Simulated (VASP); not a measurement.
A VASP calculation is set up with these files.

### POSCAR
```
AlN
1
    1.5550000000    -2.6933390000     0.0000000000
    1.5550000000     2.6933390000     0.0000000000
    0.0000000000     0.0000000000     4.9800000000
Al N
2 3
Direct
  0.6666670000   0.3333330000   0.5000000000
  0.3333330000   0.6666670000   0.0000000000
  0.6666670000   0.3333330000   0.8820000000
  0.3333330000   0.6666670000   0.3820000000
  0.3333330000   0.6666670000   0.3820000000
```

**INCAR**
```
SYSTEM = AlN
PREC = Accurate
ENCUT = 520
EDIFF = 1E-6
NELM = 40
ALGO = Normal
LREAL = .FALSE.
LASPH = .TRUE.
ISMEAR = 0
SIGMA = 0.05
GGA = PE
LWAVE = .FALSE.
LCHARG = .FALSE.
ISIF = 2
```

### KPOINTS
```
Automatic mesh
0
Gamma
7 7 4
0 0 0
```

POTCAR, in this order: Al N (PBE.64 set). Program: vasp_std.

The resulting files:

**standard output**
```
 POSCAR found type information on POSCAR AlN
 POSCAR found :  2 types and       5 ions
 Reading from existing POTCAR
 Reading from existing POTCAR
 LDA part: xc-table for (Slater+PW92), standard interpolation

 -----------------------------------------------------------------------------
|                                                                             |
|           W    W    AA    RRRRR   N    N  II  N    N   GGGG   !!!           |
|           W    W   A  A   R    R  NN   N  II  NN   N  G    G  !!!           |
|           W    W  A    A  R    R  N N  N  II  N N  N  G       !!!           |
|           W WW W  AAAAAA  RRRRR   N  N N  II  N  N N  G  GGG   !            |
|           WW  WW  A    A  R   R   N   NN  II  N   NN  G    G                |
|           W    W  A    A  R    R  N    N  II  N    N   GGGG   !!!           |
|                                                                             |
|     The distance between some ions is very small. Please check the          |
|     nearest-neighbor list in the OUTCAR file.                               |
|     I HOPE YOU KNOW WHAT YOU ARE DOING!                                     |
|                                                                             |
 -----------------------------------------------------------------------------

 POSCAR, INCAR and KPOINTS ok, starting setup
 WAVECAR not read
 entering main loop
       N       E                     dE             d eps       ncg     rms          rms(c)
DAV:   1    -0.445228084955E+03   -0.44523E+03   -0.14048E+04  1008   0.139E+03
DAV:   2    -0.546192605131E+03   -0.10096E+03   -0.99941E+02  1000   0.386E+02
DAV:   3    -0.549681956932E+03   -0.34894E+01   -0.34745E+01  1042   0.594E+01
DAV:   4    -0.549711601276E+03   -0.29644E-01   -0.29608E-01   940   0.540E+00
DAV:   5    -0.549712077589E+03   -0.47631E-03   -0.47629E-03  1054   0.623E-01    0.395E+01
DAV:   6    -0.528249124658E+03    0.21463E+02   -0.28015E+01   946   0.560E+01    0.240E+01
DAV:   7    -0.522864985384E+03    0.53841E+01   -0.90587E+00   946   0.359E+01    0.118E+01
DAV:   8    -0.522390978070E+03    0.47401E+00   -0.18885E+00   976   0.152E+01    0.475E+00
DAV:   9    -0.522349627498E+03    0.41351E-01   -0.28087E-01   964   0.648E+00    0.102E+00
DAV:  10    -0.522344875331E+03    0.47522E-02   -0.50814E-02   940   0.184E+00    0.361E-01
DAV:  11    -0.522344764795E+03    0.11054E-03   -0.46435E-03   958   0.699E-01    0.215E-01
DAV:  12    -0.522344718639E+03    0.46156E-04   -0.27181E-04  1018   0.199E-01    0.866E-02
DAV:  13    -0.522344696784E+03    0.21855E-04   -0.13748E-04   952   0.116E-01    0.214E-02
DAV:  14    -0.522344695613E+03    0.11705E-05   -0.72894E-06   960   0.285E-02    0.152E-02
DAV:  15    -0.522344695634E+03   -0.20670E-07   -0.45713E-07   548   0.578E-03
   1 F= -.52234470E+03 E0= -.52234311E+03  d E =-.318091E-02
```

OUTCAR:
```
------------------------ aborting loop because EDIFF is reached ----------------------------------------
  FORCE on cell =-STRESS in cart. coord.  units (eV):
  Direction    XX          YY          ZZ          XY          YZ          ZX
  --------------------------------------------------------------------------------------
  Total       29.8179642     29.8179640     35.2291865      0.0000000      0.0000000      0.0000000
  in kB     1145.2698275   1145.2698226   1353.1079495      0.0000000      0.0000000      0.0000000
  external PRESSURE =    1214.5491998 kB  Pullay stress =       0.0000000 kB
  volume of cell :       41.71
      direct lattice vectors                 reciprocal lattice vectors
     1.555000000 -2.693339000  0.000000000     0.321543408 -0.185643174  0.000000000
     1.555000000  2.693339000  0.000000000     0.321543408  0.185643174  0.000000000
     0.000000000  0.000000000  4.980000000     0.000000000  0.000000000  0.200803213
 POSITION                                       TOTAL-FORCE (eV/Angst)
 -----------------------------------------------------------------------------------
      1.55500     -0.89778      2.49000         0.000000     -0.000000     12.036432
      1.55500      0.89778      0.00000         0.000000     -0.000000    -11.725517
      1.55500     -0.89778      4.39236         0.000000     -0.000000     -0.706462
      1.55500      0.89778      1.90236        -0.000000     -0.000000      0.197774
      1.55500      0.89778      1.90236        -0.000000      0.000000      0.197774
 -----------------------------------------------------------------------------------
    total drift:                                0.000000     -0.004018      0.000117
  FREE ENERGIE OF THE ION-ELECTRON SYSTEM (eV)
  ---------------------------------------------------
  free  energy   TOTEN  =      -522.3446956340 eV

  energy  without entropy=     -522.3415147233  energy(sigma->0) =     -522.34310518
```
(Selected blocks of OUTCAR.)

Question: Read input and log: which fault does this run have?
(A) ICHARG = 11 asks for a fixed density, but there is no CHGCAR
(B) IBRION is misspelt, so VASP ignores the line and takes its default
(C) Methfessel-Paxton smearing was used on a material with a gap
(D) one atom is typed twice, on or next to the same site

Answer: D, one atom is typed twice, on or next to the same site. The run ends without an error.

To mend it, correct POSCAR.
File POSCAR:
```
AlN
1
    1.5550000000    -2.6933390000     0.0000000000
    1.5550000000     2.6933390000     0.0000000000
    0.0000000000     0.0000000000     4.9800000000
Al N
2 2
Direct
  0.6666670000   0.3333330000   0.5000000000
  0.3333330000   0.6666670000   0.0000000000
  0.6666670000   0.3333330000   0.8820000000
  0.3333330000   0.6666670000   0.3820000000
```
The mended run (PBE GGA, plane waves, VASP's PBE PAW potentials (set 64)) converges, and its OSZICAR ends with
```
   1 F= -.29770202E+02 E0= -.29770202E+02  d E =-.696103E-11
```

The electron count is odd and the run is not spin-polarised, which forces a metal.
